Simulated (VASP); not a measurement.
# Sn3GeTe4 (Cmmm) in VASP: a series of runs

One crystal, Sn3GeTe4, is run at these levels: PBEsol; tasks: relaxation of cell and atoms.

Everything below comes from runs of VASP 6.6.1. Logs are shortened: lines on timing, memory, paths and dates and some standing lists are left out, and cuts for length are marked.

## Step 1: Starting point

The structure is orthorhombic, space group Cmmm (No. 65). Conventional cell: a = 8.808 Å, b = 12.456 Å, c = 4.404 Å, α = 90.00°, β = 90.00°, γ = 90.00°. Around Ge (site symmetry mmm) lie 6 Te at 3.11 Å. Around Sn (site symmetry 2/m) lie 6 Te at 3.11 Å. Around Sn (site symmetry mmm) lie 6 Te at 3.11 Å. Te (site symmetry m2m) is surrounded by 1 Ge at 3.11 Å and 5 Sn at 3.11 Å. Te (site symmetry 2mm) is surrounded by 2 Ge at 3.11 Å and 4 Sn at 3.11 Å.

The cell was built by a generator and needn't be a form met in nature.

## Step 2: Relaxation of cell and atoms, PBEsol

INCAR reads:

```
SYSTEM = Sn3GeTe4
PREC = Accurate
ENCUT = 600
EDIFF = 1E-6
ISMEAR = 0
SIGMA = 0.03
LREAL = .FALSE.
LASPH = .TRUE.
NELM = 80
ALGO = Normal
ISIF = 3
LWAVE = .FALSE.
LCHARG = .FALSE.
GGA = PS
IBRION = 2
NSW = 90
EDIFFG = -0.01
KPAR = 4
```

KPOINTS reads:

```
Automatic mesh
0
G
  6 6 6
  0 0 0
```

POSCAR reads:

```
Sn3GeTe4
1.0
   -6.2280335200      6.2280335200      0.0000000000
   -6.2280335200      0.0000000000      6.2280335200
    0.0000000000      6.2280335200      6.2280335200
Ge Sn Te
2 6 8
Direct
    0.0000000000      0.0000000000      0.0000000000
    0.5000000000      0.0000000000      0.0000000000
    0.0000000000      0.5000000000      0.0000000000
    0.0000000000      0.0000000000      0.5000000000
    0.5000000000      0.5000000000      0.0000000000
    0.5000000000      0.0000000000      0.5000000000
    0.0000000000      0.5000000000      0.5000000000
    0.5000000000      0.5000000000      0.5000000000
    0.7500000000      0.7500000000      0.7500000000
    0.2500000000      0.7500000000      0.7500000000
    0.7500000000      0.2500000000      0.7500000000
    0.7500000000      0.7500000000      0.2500000000
    0.2500000000      0.2500000000      0.7500000000
    0.2500000000      0.7500000000      0.2500000000
    0.7500000000      0.2500000000      0.2500000000
    0.2500000000      0.2500000000      0.2500000000
```

Potentials or basis: VASP PAW PBE potentials, release 64 (Ge_d, Sn_d, Te).

Command:

```bash
> cat potpaw_PBE.64/Ge_d/POTCAR potpaw_PBE.64/Sn_d/POTCAR potpaw_PBE.64/Te/POTCAR > POTCAR
> mpirun -np 4 vasp_std > vasp.out
```

OUTCAR:

```text
SYSTEM = Sn3GeTe4
   PREC = Accurate
   ENCUT = 600
   EDIFF = 1E-6
   ISMEAR = 0
   LREAL = .FALSE.
   LASPH = .TRUE.
   NELM = 80
   ISIF = 3
   GGA = PS
   IBRION = 2
   NSW = 90
   EDIFFG = -0.01

 ion  position               nearest neighbor table
   1  0.000  0.000  0.000-  10 3.11  11 3.11  12 3.11  13 3.11  14 3.11  15 3.11
   2  0.500  0.000  0.000-   9 3.11  11 3.11  12 3.11  13 3.11  14 3.11  16 3.11
   3  0.000  0.500  0.000-   9 3.11  10 3.11  12 3.11  13 3.11  15 3.11  16 3.11
   4  0.000  0.000  0.500-   9 3.11  10 3.11  11 3.11  14 3.11  15 3.11  16 3.11
   5  0.500  0.500  0.000-   9 3.11  10 3.11  11 3.11  14 3.11  15 3.11  16 3.11
   6  0.500  0.000  0.500-   9 3.11  10 3.11  12 3.11  13 3.11  15 3.11  16 3.11
[... 8 lines left out ...]
  15  0.750  0.250  0.250-   1 3.11   3 3.11   4 3.11   5 3.11   6 3.11   8 3.11
  16  0.250  0.250  0.250-   2 3.11   3 3.11   4 3.11   5 3.11   6 3.11   7 3.11

  LATTYP: Found a face centered cubic cell.
 ALAT       =    12.4560670400

  Lattice vectors:

 A1 = (  -6.2280335200,   6.2280335200,   0.0000000000)
 A2 = (  -6.2280335200,   0.0000000000,   6.2280335200)
 A3 = (   0.0000000000,   6.2280335200,   6.2280335200)

Analysis of symmetry for initial positions (statically):
=====================================================================
 Subroutine PRICEL returns following result:

  LATTYP: Found a base centered orthorhombic cell.
 ALAT       =     8.8077694709
 B/A-ratio  =     1.4142135624
 C/A-ratio  =     0.5000000000

  Lattice vectors:

 A1 = (  -3.1140167600,  -3.1140167600,  -6.2280335200)
 A2 = (  -3.1140167600,  -3.1140167600,   6.2280335200)
 A3 = (  -3.1140167600,   3.1140167600,   0.0000000000)

   2 primitive cells build up your supercell.

 Routine SETGRP: Setting up the symmetry group for a
 face centered cubic supercell.

 Subroutine GETGRP returns: Found  8 space group operations
 (whereof  8 operations were pure point group operations)
 out of a pool of 48 trial point group operations.

The static configuration has the point symmetry D_2h.

Analysis of symmetry for dynamics (positions and initial velocities):
=====================================================================
 Subroutine PRICEL returns following result:

  LATTYP: Found a base centered orthorhombic cell.
 ALAT       =     8.8077694709
 B/A-ratio  =     1.4142135624
 C/A-ratio  =     0.5000000000

  Lattice vectors:

 A1 = (  -3.1140167600,  -3.1140167600,  -6.2280335200)
 A2 = (  -3.1140167600,  -3.1140167600,   6.2280335200)
[... 134 lines left out ...]
   NELECT =     160.0000    total number of electrons
   NUPDOWN=      -1.0000    fix difference up-down
   EMIN   =  10.00;   EMAX   =-10.00  energy-range for DOS
   EFERMI =   0.00;   METHOD = LEGACY
   ISMEAR =     0;   SIGMA  =   0.03  broadening in eV -4-tet -1-fermi 0-gaus
   EFERMI_NEDOS =   21; number of points for ismear=-14 and -15
   IALGO  =     38    algorithm
   IMIX   =      4    mixing-type and parameters
     AMIX     =   0.40;   BMIX     =  1.00
     AMIX_MAG =   1.60;   BMIX_MAG =  1.00
  volume/ion in A,a.u.               =      30.20       203.78
  Fermi-wavevector in a.u.,A,eV,Ry     =   1.132628  2.140356 17.454176  1.282846
  Thomas-Fermi vector in A             =   2.269329
   LORBIT       =      0    0 simple, 1 ext, 2 COOP (PROOUT), +10 PAW based schemes
   GGA     = PS    functional components
   LHFCALC =     F    Hartree Fock is set to
   AEXX    =    0.0000 exact exchange contribution
   IVDW    =     0    specifies the selected vdW correction
   LEPSILON=     F    determine dielectric tensor
   LRPA    =     F    only Hartree local field effects (RPA)
 conjugate gradient relaxation of ions
 non-spin polarized calculation
 Gauss-broadening in eV      SIGMA  =   0.03
  energy-cutoff  :      600.00
  volume of cell :      483.15
 maximum number of plane-waves:     16160
   NGX = 35   NGY = 35   NGZ = 35

--------------------------------------- Ionic step        1  -------------------------------------------

 number of electron     160.0000051 magnetization

 Free energy of the ion-electron system (eV)
  ---------------------------------------------------
  ext. energy  EPLUGINS =         0.00000000
  ---------------------------------------------------
  free energy    TOTEN  =       -66.94970874 eV

  energy without entropy =      -66.94941226  energy(sigma->0) =      -66.94956050

------------------------ aborting loop because EDIFF is reached ----------------------------------------

  FORCE on cell =-STRESS in cart. coord.  units (eV):
  Direction    XX          YY          ZZ          XY          YZ          ZX
  --------------------------------------------------------------------------------------
  -------------------------------------------------------------------------------------
  Total       -1.6919563     -1.6919563     -1.7262584     -0.0477373      0.0000000      0.0000000
  in kB       -5.6106983     -5.6106983     -5.7244475     -0.1583016      0.0000000      0.0000000
  external PRESSURE =      -5.6486147 kB  Pullay stress =       0.0000000 kB
[... 287 lines left out ...]
--------------------------------------- Ionic step        7  -------------------------------------------

 number of electron     160.0000028 magnetization

 Free energy of the ion-electron system (eV)
  ---------------------------------------------------
  ext. energy  EPLUGINS =         0.00000000
  ---------------------------------------------------
  free energy    TOTEN  =       -67.13347825 eV

  energy without entropy =      -67.13321893  energy(sigma->0) =      -67.13334859

 E-fermi :   6.8125     XC(G=0):  -9.7932

 val. band max:        6.8095551558   @ k =   0.0000   0.0000   0.0000
 cond. band min:       6.8364249790   @ k =   0.0000   0.0000   0.0000
 fundamental gap:      0.0268698232
 Fermi energy:         6.8124840422

 k-point     1 :       0.0000    0.0000    0.0000
  band No.  band energies     occupation
      1     -18.3163      2.00000
      2     -18.3160      2.00000
      3     -18.3154      2.00000
      4     -18.3144      2.00000
      5     -18.3097      2.00000
      6     -18.3097      2.00000
[... 2269 lines left out ...]
     91       8.9247      0.00000
     92       9.0921      0.00000

 [... further k-points ...]

 [bands above 92 left out]

------------------------ aborting loop because EDIFF is reached ----------------------------------------

  FORCE on cell =-STRESS in cart. coord.  units (eV):
  Direction    XX          YY          ZZ          XY          YZ          ZX
  --------------------------------------------------------------------------------------
  -------------------------------------------------------------------------------------
  Total        0.1010595      0.1010595      0.1056120      0.0906086      0.0000000      0.0000000
  in kB        0.3403614      0.3403614      0.3556941      0.3051636      0.0000000      0.0000000
  external PRESSURE =       0.3454723 kB  Pullay stress =       0.0000000 kB
[... 31 lines left out ...]
  FREE ENERGIE OF THE ION-ELECTRON SYSTEM (eV)
  ---------------------------------------------------
  free  energy   TOTEN  =       -67.1334782463 eV

  energy  without entropy=      -67.1332189321  energy(sigma->0) =      -67.13334859

 reached required accuracy - stopping structural energy minimisation
```

Wall time 1.7 h (4 MPI ranks of Intel Xeon Platinum 8488C (Sapphire Rapids), shared host); peak memory 2.1 GiB.

What came out:

- Free energy: -67.1335 eV
- Relaxed volume: 29.73 Å³/atom
- Relaxed cell: a = 8.762 Å, b = 8.762 Å, c = 8.762 Å, α = 60.01°, β = 60.00°, γ = 60.00°
- Space group after relaxing (to 0.05 Å): Cmmm (No. 65)
- Energy gained by relaxing: 11.5 meV/atom
- Ionic steps: 7
- Pressure after relaxing: 0.0 GPa
- Largest force after relaxing: 0.007 eV/Å
- Band gap on the k mesh: none (metal or under the smearing width)

Forces in eV/Å, atoms in the order of the input:
```
Ge   0.000  0.000  0.000
Ge   0.000  0.000  0.000
Sn   0.000  0.000  0.000
Sn   0.000  0.000  0.000
Sn   0.000  0.000  0.000
Sn   0.000  0.000  0.000
Sn   0.000  0.000  0.000
Sn   0.000  0.000  0.000
Te   0.000  0.000 -0.001
Te   0.000  0.000 -0.001
Te  -0.005 -0.005  0.000
Te   0.005  0.005  0.000
Te  -0.005 -0.005  0.000
Te   0.005  0.005  0.000
Te   0.000  0.000  0.001
Te   0.000  0.000  0.001
```

Step by step:
| step | energy change (eV) | largest force (eV/Å) | pressure (GPa) | volume (Å³) |
| --- | --- | --- | --- | --- |
| 1 | 0.0000 | 0.5191 | -0.56 | 483.15 |
| 2 | -0.0803 | 0.4160 | 0.12 | 475.74 |
| 3 | -0.1115 | 0.2793 | 1.03 | 466.95 |
| 4 | -0.1595 | 0.1463 | 0.65 | 470.12 |
| 5 | -0.1825 | 0.0189 | 0.19 | 474.25 |
| 6 | -0.1826 | 0.0255 | 0.17 | 474.42 |
| 7 | -0.1838 | 0.0069 | 0.03 | 475.72 |

Final structure:
```xyz
16
Lattice="-6.1957 6.1957 0.0000 -6.1961 -0.0005 6.1955 0.0005 6.1961 6.1955" Properties=species:S:1:pos:R:3 pbc="T T T"
Ge    0.0000    0.0000    0.0000
Ge   -3.0978    3.0978    0.0000
Sn   -3.0981   -0.0002    3.0977
Sn    0.0002    3.0981    3.0977
Sn   -6.1959    3.0976    3.0977
Sn   -3.0976    6.1959    3.0977
Sn   -3.0978    3.0978    6.1955
Sn   -6.1957    6.1957    6.1955
Te   -9.2935    9.2935    9.3702
Te   -6.1957    6.1957    9.3702
Te   -6.1185    9.3707    6.1955
Te   -9.3707    6.1185    6.1955
Te   -3.0206    6.2729    6.1955
Te   -6.2729    3.0206    6.1955
Te   -6.1957    6.1957    3.0208
Te   -3.0978    3.0978    3.0208
```

Caveat: the PAW data sets were made with another functional, which shifts forces and pressure a little. Spin-orbit coupling is left out, which matters for the levels of Te.

## Step 3: Relaxation of cell and atoms, PBEsol

This run uses another cell than the first one, of 29.73 Å³/atom, 0.985 times its volume.

INCAR: that of step 2 with these lines changed.

```diff
@@ -3,3 +3,3 @@
 ENCUT = 600
-EDIFF = 1E-6
+EDIFF = 1E-7
 ISMEAR = 0
@@ -16,3 +16,3 @@
 NSW = 90
-EDIFFG = -0.01
+EDIFFG = -0.005
 KPAR = 4
```

KPOINTS is that of step 2.

POSCAR reads:

```
Sn3GeTe4                                
1.0
   -6.1956602309      6.1956602309     -0.0000000000
   -6.1961476915     -0.0004874606      6.1954635652
    0.0004874606      6.1961476915      6.1954635652
  Ge              Sn              Te            
     2     6     8
Direct
     0.0000000000000000    0.0000000000000000    0.0000000000000000
     0.5000000000000000    0.0000000000000000    0.0000000000000000
     0.0000000000000000    0.5000000000000000    0.0000000000000000
     0.0000000000000000    0.0000000000000000    0.5000000000000000
     0.5000000000000000    0.5000000000000000    0.0000000000000000
     0.5000000000000000    0.0000000000000000    0.5000000000000000
     0.0000000000000000    0.5000000000000000    0.5000000000000000
     0.5000000000000000    0.5000000000000000    0.5000000000000000
     0.7437889847563262    0.7562110152436738    0.7562110152436738
     0.2437889847563261    0.7562110152436738    0.7562110152436738
     0.7500000000000000    0.2375794128883713    0.7624205871116286
     0.7500000000000000    0.7624205871116286    0.2375794128883713
     0.2500000000000000    0.2375794128883713    0.7624205871116286
     0.2500000000000000    0.7624205871116286    0.2375794128883713
     0.7562110152436738    0.2437889847563261    0.2437889847563261
     0.2562110152436738    0.2437889847563261    0.2437889847563261
```

Potentials or basis: VASP PAW PBE potentials, release 64 (Ge_d, Sn_d, Te).

Command:

```bash
> cat potpaw_PBE.64/Ge_d/POTCAR potpaw_PBE.64/Sn_d/POTCAR potpaw_PBE.64/Te/POTCAR > POTCAR
> mpirun -np 4 vasp_std > vasp.out
```

Wall time 37 min (4 MPI ranks of Intel Xeon Platinum 8488C (Sapphire Rapids), shared host); peak memory 2.1 GiB.

It converged, with:

```yaml
Free_energy: -67.1330 eV
Relaxed_volume: 29.76 Å³/atom
Relaxed_cell: a = 8.762 Å, b = 8.765 Å, c = 8.765 Å, α = 60.03°, β = 60.01°, γ = 60.01°
Space_group_after_relaxing_to_0.05_Å: Cmmm (No. 65)
Energy_gained_by_relaxing: 0.0 meV/atom
Ionic_steps: 3
Pressure_after_relaxing: 0.0 GPa
Largest_force_after_relaxing: 0.005 eV/Å
Band_gap_on_the_k_mesh: none (metal or under the smearing width)
```

Forces on the atoms (eV/Å):
```
Ge   0.000  0.000  0.000
Ge   0.000  0.000  0.000
Sn   0.000  0.000  0.000
Sn   0.000  0.000  0.000
Sn   0.000  0.000  0.000
Sn   0.000  0.000  0.000
Sn   0.000  0.000  0.000
Sn   0.000  0.000  0.000
Te   0.000  0.000 -0.001
Te   0.000  0.000 -0.001
Te  -0.004 -0.004  0.000
Te   0.004  0.004  0.000
Te  -0.004 -0.004  0.000
Te   0.004  0.004  0.000
Te   0.000  0.000  0.001
Te   0.000  0.000  0.001
```

Final structure:
```
CELL_PARAMETERS angstrom
-6.19555 6.19555 0.00000
-6.19803 -0.00249 6.19744
0.00249 6.19803 6.19744
ATOMIC_POSITIONS crystal
Ge 0.00000 0.00000 0.00000
Ge 0.50000 0.00000 0.00000
Sn 0.00000 0.50000 0.00000
Sn 0.00000 0.00000 0.50000
Sn 0.50000 0.50000 0.00000
Sn 0.50000 0.00000 0.50000
Sn 0.00000 0.50000 0.50000
Sn 0.50000 0.50000 0.50000
Te 0.74380 0.75620 0.75620
Te 0.24380 0.75620 0.75620
Te 0.75000 0.23762 0.76238
Te 0.75000 0.76238 0.23762
Te 0.25000 0.23762 0.76238
Te 0.25000 0.76238 0.23762
Te 0.75620 0.24380 0.24380
Te 0.25620 0.24380 0.24380
```

Levels at points of the mesh, in eV from the Fermi level:
```
           k point  band 76  band 77  band 78  band 79  band 80  band 81  band 82  band 83  band 84  band 85
(0.00, 0.00, 0.00)    -1.67    -0.26    -0.24    -0.02     0.00     0.00     0.02     0.17     0.20     0.28
(0.50, 0.00, 0.00)    -1.96    -1.94    -1.94    -0.92    -0.92     1.54     1.54     1.55     1.55     1.65
(0.00, 0.50, 0.00)    -1.99    -1.94    -1.94    -1.15    -0.69     1.43     1.44     1.59     1.67     1.67
(0.50, 0.50, 0.00)    -1.19    -0.92    -0.92    -0.74    -0.74     0.76     0.76     0.86     0.86     0.90
(0.00, 0.50, 0.50)    -1.18    -0.93    -0.93    -0.86    -0.61     0.65     0.74     0.77     0.92     1.05
```

Caveat: the PAW data sets were made with another functional, which shifts forces and pressure a little.
